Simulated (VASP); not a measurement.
# BiBr3 (P6/mmm) in VASP: further runs, part 2 of 2

VASP 6.6.1. The steps go on from the part before.

### Step 4. Single point, PBE

Input file INCAR:

```
SYSTEM = BiBr3
ALGO = Normal
EDIFF = 1E-6
ENCUT = 500
GGA = PE
GGA_COMPAT = .FALSE.
ISIF = 2
ISMEAR = 0
LASPH = .TRUE.
LCHARG = .FALSE.
LREAL = .FALSE.
LWAVE = .FALSE.
NBANDS = 26
NELM = 120
PREC = Accurate
SIGMA = 0.1
```

Input file KPOINTS:

```
k-points
0
G
  3 3 4
  0 0 0
```

Input file POSCAR:

```
BiBr3
1.0
    6.2454551951      0.0000000000      0.0000000000
   -3.1227275975      5.4087228572      0.0000000000
    0.0000000000      0.0000000000      3.8482126982
Bi Br
1 3
Direct
    0.0000000000      0.0000000000      0.5000000000
    0.5000000000      0.0000000000      0.5000000000
    0.0000000000      0.5000000000      0.5000000000
    0.5000000000      0.5000000000      0.5000000000
```

Potentials or basis: VASP PAW PBE potentials, release 64 (Bi_d, Br).

Launch:

```bash
> cat potpaw_PBE.64/Bi_d/POTCAR potpaw_PBE.64/Br/POTCAR > POTCAR
> mpirun -np 1 vasp_std > vasp.out
```

OUTCAR:

```text
SYSTEM = BiBr3
   EDIFF = 1E-6
   ENCUT = 500
   GGA = PE
   ISIF = 2
   ISMEAR = 0
   LASPH = .TRUE.
   LREAL = .FALSE.
   NELM = 120
   PREC = Accurate

 ion  position               nearest neighbor table
   1  0.000  0.000  0.500-   2 3.12   2 3.12   3 3.12   3 3.12   4 3.12   4 3.12
   2  0.500  0.000  0.500-   1 3.12   1 3.12
   3  0.000  0.500  0.500-   1 3.12   1 3.12
   4  0.500  0.500  0.500-   1 3.12   1 3.12

  LATTYP: Found a hexagonal cell.
 ALAT       =     6.2454551951
 C/A-ratio  =     0.6161620855

  Lattice vectors:

 A1 = (   6.2454551951,   0.0000000000,   0.0000000000)
 A2 = (  -3.1227275975,   5.4087228572,   0.0000000000)
 A3 = (   0.0000000000,   0.0000000000,   3.8482126982)

Analysis of symmetry for initial positions (statically):
=====================================================================
 Subroutine PRICEL returns:
 Original cell was already a primitive cell.

[... 153 lines left out ...]
  ---------------------------------------------------
  free energy    TOTEN  =        -8.64128079 eV

  energy without entropy =       -8.58568435  energy(sigma->0) =       -8.61348257

 E-fermi :   2.4094     XC(G=0):  -8.5690

 val. band max:        2.3736259482   @ k =   0.3333   0.0000   0.2500
 cond. band min:       2.4241897653   @ k =   0.3333   0.0000   0.2500
 fundamental gap:      0.0505638172
 Fermi energy:         2.4093604494

 k-point     1 :       0.0000    0.0000    0.0000
  band No.  band energies     occupation
      1     -21.1951      2.00000
      2     -21.1951      2.00000
      3     -20.9859      2.00000
      4     -20.9859      2.00000
      5     -20.9521      2.00000
      6     -13.1655      2.00000
[... 250 lines left out ...]
     25      10.0841      0.00000
     26      10.8926      0.00000

------------------------ aborting loop because EDIFF is reached ----------------------------------------

  FORCE on cell =-STRESS in cart. coord.  units (eV):
  Direction    XX          YY          ZZ          XY          YZ          ZX
  --------------------------------------------------------------------------------------
  -------------------------------------------------------------------------------------
  Total        0.0680822      0.0680822      0.1401996      0.0000000      0.0000000      0.0000000
  in kB        0.8391237      0.8391237      1.7279832      0.0000000      0.0000000      0.0000000
  external PRESSURE =       1.1354102 kB  Pullay stress =       0.0000000 kB

 VOLUME and BASIS-vectors are now :
 -----------------------------------------------------------------------------
  energy-cutoff  :      500.00
  volume of cell :      129.99
      direct lattice vectors                 reciprocal lattice vectors
     6.245455195  0.000000000  0.000000000     0.160116432  0.092443265  0.000000000
    -3.122727597  5.408722857  0.000000000     0.000000000  0.184886530  0.000000000
     0.000000000  0.000000000  3.848212698     0.000000000  0.000000000  0.259860896

 POSITION                                       TOTAL-FORCE (eV/Angst)
 -----------------------------------------------------------------------------------
      0.00000      0.00000      1.92411         0.000000      0.000000      0.000000
      3.12273      0.00000      1.92411         0.000000      0.000000      0.000000
     -1.56136      2.70436      1.92411         0.000000      0.000000      0.000000
      1.56136      2.70436      1.92411        -0.000000      0.000000      0.000000
 -----------------------------------------------------------------------------------
    total drift:                                0.000000      0.000000     -0.000000

  FREE ENERGIE OF THE ION-ELECTRON SYSTEM (eV)
  ---------------------------------------------------
  free  energy   TOTEN  =        -8.6412807852 eV

  energy  without entropy=       -8.5856843506  energy(sigma->0) =       -8.61348257
```

OSZICAR:

```text
N       E                     dE             d eps       ncg     rms          rms(c)
DAV:   1     0.318837898199E+03    0.31884E+03   -0.16001E+04   468   0.127E+03
DAV:   2     0.247629836420E+02   -0.29407E+03   -0.28006E+03   544   0.309E+02
DAV:   3    -0.893721852872E+01   -0.33700E+02   -0.33027E+02   556   0.117E+02
DAV:   4    -0.998690620610E+01   -0.10497E+01   -0.10461E+01   564   0.245E+01
DAV:   5    -0.100100134574E+02   -0.23107E-01   -0.23106E-01   616   0.340E+00    0.712E+00
DAV:   6    -0.884480074226E+01    0.11652E+01   -0.55048E+00   624   0.821E+00    0.447E+00
DAV:   7    -0.866943531093E+01    0.17537E+00   -0.52577E-01   540   0.333E+00    0.247E+00
DAV:   8    -0.865438088798E+01    0.15054E-01   -0.97900E-02   548   0.170E+00    0.931E-01
DAV:   9    -0.864687336361E+01    0.75075E-02   -0.69961E-02   532   0.960E-01    0.626E-01
DAV:  10    -0.864237422396E+01    0.44991E-02   -0.11342E-02   504   0.265E-01    0.343E-01
DAV:  11    -0.864134156366E+01    0.10327E-02   -0.17876E-03   488   0.192E-01    0.828E-02
DAV:  12    -0.864130270714E+01    0.38857E-04   -0.18636E-04   544   0.815E-02    0.556E-02
DAV:  13    -0.864130510252E+01   -0.23954E-05   -0.39812E-05   540   0.337E-02    0.406E-02
DAV:  14    -0.864131498409E+01   -0.98816E-05   -0.11904E-05   506   0.166E-02    0.434E-02
DAV:  15    -0.864128098161E+01    0.34002E-04   -0.89925E-06   546   0.176E-02    0.472E-03
DAV:  16    -0.864128078522E+01    0.19639E-06   -0.18282E-06   420   0.569E-03
   1 F= -.86412808E+01 E0= -.86134826E+01  d E =-.555964E-01
```

Run time: 27 s. Hardware: 1 thread of Intel Xeon 8481C, shared host; peak memory 0.25 GiB.

What came out:

| Quantity | Value |
| --- | --- |
| Free energy | -8.6413 eV |
| Pressure | 0.1 GPa |
| Band gap on the k mesh | zero (bands 18 and 19 overlap by 0.76 eV) |

Stress tensor (GPa, compression positive):
```
0.08 0.00 0.00
0.00 0.08 0.00
0.00 0.00 0.17
```

Caveat: the k points lie up to 0.41 Å⁻¹ apart, too coarse for converged energies and pressures of a metal; spin-orbit coupling is left out, which moves the levels of the heavy elements; this functional lacks dispersion, which binds layers or chains, so the pressure and a relaxed spacing across them are unreliable.

### Step 5. The runs side by side

```csv
task,cell,k mesh,gap on the mesh (eV),pressure (GPa)
relaxation of cell and atoms,"relaxed from a = 6.283, b = 6.283, c = 3.802 Å, angles 90.0, 90.0, 120.0°, 4 atoms",3 × 3 × 4,none,0.0
single point,"a = 5.030, b = 5.030, c = 7.530 Å, angles 90.0, 90.0, 120.0°, 4 atoms",6 × 6 × 2,none,35.3
single point,"a = 6.245, b = 6.245, c = 3.848 Å, angles 90.0, 90.0, 120.0°, 4 atoms",3 × 3 × 4,none,0.1
```

Alike in all rows: level PBE; potentials or basis VASP PAW PBE potentials, release 64 (Bi_d, Br); no spin polarisation; cutoff (eV) 500; smearing gaussian 0.1 eV.

Caveats: all runs use coarse meshes; spin-orbit coupling is left out, which moves the levels of the heavy elements; this functional lacks dispersion, which binds layers or chains, so the pressure and a relaxed spacing across them are unreliable (at least some runs).

Absolute energies hang on the potentials; compare differences alone.

The gap in the log of VASP goes by the Fermi energy; the results here count the filled bands.